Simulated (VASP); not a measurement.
ZnSe (zinc blende) is relaxed at rising pressure, each step from the one before. Symmetry mostly holds the structure type, and other phases were not tried. The mesh follows the cell, and a change of mesh leaves a small step in the series.

Given:

```cif
data_Se4Zn4
_chemical_formula_sum 'Zn4 Se4'
_space_group_name_H-M_alt 'F-43m'
_space_group_IT_number 216
_space_group_name_Hall 'F -4 2 3'
_cell_length_a 5.64298
_cell_length_b 5.64298
_cell_length_c 5.64298
_cell_angle_alpha 90.000
_cell_angle_beta 90.000
_cell_angle_gamma 90.000
loop_
_atom_site_label
_atom_site_type_symbol
_atom_site_symmetry_multiplicity
_atom_site_Wyckoff_symbol
_atom_site_fract_x
_atom_site_fract_y
_atom_site_fract_z
_atom_site_occupancy
Zn1 Zn 4 a 0.00000 0.00000 0.00000 1
Se1 Se 4 d 0.75000 0.75000 0.75000 1
```
(The calculation used a cell of 2 atoms; values per cell refer to that cell.)

These are PBEsol GGA, VASP's PBE PAW potentials (set 64) (plane waves; VASP) values and carry that method's errors. Run with 500 eV cut-off, 8×8×8 Γ-centred mesh, Gaussian smearing of 0.050 eV, potentials Zn Se.

```json
[
 {"P (GPa)": "0", "V (Å³/atom)": "22.46", "H − H(0) (eV/atom)": "0.000", "space group": "F-43m", "k-mesh": "8×8×8"},
 {"P (GPa)": "5", "V (Å³/atom)": "21.01", "H − H(0) (eV/atom)": "0.677", "space group": "F-43m", "k-mesh": "8×8×8"},
 {"P (GPa)": "10", "V (Å³/atom)": "19.96", "H − H(0) (eV/atom)": "1.315", "space group": "F-43m", "k-mesh": "8×8×8"},
 {"P (GPa)": "20", "V (Å³/atom)": "18.44", "H − H(0) (eV/atom)": "2.509", "space group": "F-43m", "k-mesh": "9×9×9"},
 {"P (GPa)": "30", "V (Å³/atom)": "[?]", "H − H(0) (eV/atom)": "[?]", "space group": "F-43m", "k-mesh": "9×9×9"},
 {"P (GPa)": "45", "V (Å³/atom)": "[?]", "H − H(0) (eV/atom)": "[?]", "space group": "F-43m", "k-mesh": "9×9×9"}
]
```

Question: Fill in the missing entries.

Answer: 
- 45, V (Å³/atom): 16.17
- 45, H − H(0) (eV/atom): 5.190
- 30, V (Å³/atom): 17.36
- 30, H − H(0) (eV/atom): 3.624

Pressures at which the relaxation failed are left out.

The compound is ZnSe in the zinc blende structure.
